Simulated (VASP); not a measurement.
Level of theory: PBE GGA, VASP's PBE PAW potentials (set 64) (plane waves; VASP).

A VASP calculation is set up with these files.

INCAR:
```
! general
SYSTEM = Al(100) slab
PREC   = Normal
ENCUT  = 400
LREAL  = .FALSE.
LASPH  = .TRUE.

! electronic loop
EDIFF  = 1E-6
NELM   = 100
NELMIN = 4
ALGO   = Normal

! smearing
ISMEAR = 1
SIGMA  = 0.1

! functional
GGA    = PE

! output
LWAVE  = .FALSE.
LCHARG = .FALSE.
LORBIT = 11
LVHAR  = .TRUE.

! other
LDIPOL = .TRUE.
IDIPOL = 3
DIPOL  = 0.5 0.5 0.5
```

POSCAR:
```
Al(100) slab
27.0545830
  0.1054800010   0.0000000000   0.0000000000
  0.0000000000   0.1054800010   0.0000000000
  0.0000000000   0.0000000000   1.0000000097
Al
6
Cart
  0.0527400005   0.0000000000   0.3095606045
  0.0000000000   0.0527400005   0.3851741749
  0.0527400005   0.0000000000   0.4616575231
  0.0000000000   0.0527400005   0.5383424866
  0.0527400005   0.0000000000   0.6148258348
  0.0000000000   0.0527400005   0.6904394052
```

KPOINTS:
```
Automatic mesh
0
Gamma
10 10 1
0 0 0
```

POTCAR, in this order: Al (PBE.64 set). Program: vasp_std. Read from the step before: WAVECAR.

The resulting files:

**OSZICAR**
```
       N       E                     dE             d eps       ncg     rms          rms(c)
DAV:   1    -0.215529935597E+02   -0.21553E+02   -0.15422E-03   614   0.207E-01    0.422E-02
DAV:   2    -0.215530591146E+02   -0.65555E-04   -0.58052E-03   652   0.422E-01    0.494E-02
DAV:   3    -0.215526340808E+02    0.42503E-03   -0.15768E-03   764   0.232E-01    0.225E-03
DAV:   4    -0.215526369853E+02   -0.29045E-05   -0.32295E-05   674   0.301E-02    0.184E-03
DAV:   5    -0.215526371427E+02   -0.15741E-06   -0.11829E-06   475   0.725E-03
   1 F= -.21552637E+02 E0= -.21551680E+02  d E =-.287003E-02
```

**OUTCAR**
```
------------------------ aborting loop because EDIFF is reached ----------------------------------------
  FORCE on cell =-STRESS in cart. coord.  units (eV):
  Direction    XX          YY          ZZ          XY          YZ          ZX
  --------------------------------------------------------------------------------------
  Total       -2.2267687     -2.2267687      0.0684425      0.0000000      0.0000000      0.0000000
  in kB      -16.1928356    -16.1928356      0.4977067      0.0000000      0.0000000      0.0000000
  external PRESSURE =     -10.6293215 kB  Pullay stress =       0.0000000 kB
  volume of cell :      220.32
      direct lattice vectors                 reciprocal lattice vectors
     2.853717442  0.000000000  0.000000000     0.350420117  0.000000000  0.000000000
     0.000000000  2.853717442  0.000000000     0.000000000  0.350420117  0.000000000
     0.000000000  0.000000000 27.054583262     0.000000000  0.000000000  0.036962314
 POSITION                                       TOTAL-FORCE (eV/Angst)
 -----------------------------------------------------------------------------------
      1.42686      0.00000      8.37503         0.000000      0.000000     -0.004312
      0.00000      1.42686     10.42073        -0.000000      0.000000     -0.013375
      1.42686      0.00000     12.48995         0.000000      0.000000      0.018905
      0.00000      1.42686     14.56463        -0.000000      0.000000     -0.018905
      1.42686      0.00000     16.63386         0.000000      0.000000      0.013375
      0.00000      1.42686     18.67955         0.000000      0.000000      0.004312
 -----------------------------------------------------------------------------------
    total drift:                                0.000000      0.000000     -0.000000
  FREE ENERGIE OF THE ION-ELECTRON SYSTEM (eV)
  ---------------------------------------------------
  free  energy   TOTEN  =       -21.5526371427 eV

  energy  without entropy=      -21.5497671142  energy(sigma->0) =      -21.55168047

 total charge

# of ion       s       p       d       tot
------------------------------------------
    1        0.472   0.292   0.000   0.764
    2        0.428   0.337   0.000   0.764
    3        0.432   0.331   0.000   0.762
    4        0.432   0.331   0.000   0.762
    5        0.428   0.337   0.000   0.764
    6        0.472   0.292   0.000   0.764
--------------------------------------------------
tot          2.663   1.918   0.000   4.580
```
(Selected blocks of OUTCAR.)

The cell is a thin slab with vacuum, built from Al (fcc): (100) face.
